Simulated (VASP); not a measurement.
Shape and ions are relaxed at each volume.

Energy against volume of MgF₂ (rutile). Level of theory: TPSS meta-GGA, VASP's PBE PAW potentials (set 64) (plane waves; VASP).

```json
[
 {"V (Å³/atom)": "10.393", "E (eV/atom)": "-8.30345"},
 {"V (Å³/atom)": "10.725", "E (eV/atom)": "-8.31625"},
 {"V (Å³/atom)": "11.056", "E (eV/atom)": "-8.32175"},
 {"V (Å³/atom)": "11.388", "E (eV/atom)": "-8.32127"},
 {"V (Å³/atom)": "11.720", "E (eV/atom)": "-8.31550"}
]
```

Q: Fit a third-order Birch-Murnaghan equation of state.

A: 
```
Item                                              Value
---------------------------------------  --------------
volume per atom                          11.19 Å^3/atom
bulk modulus                                   93.1 GPa
pressure derivative of the bulk modulus            4.51
```

The compound is MgF2 in the rutile structure. It was relaxed first.
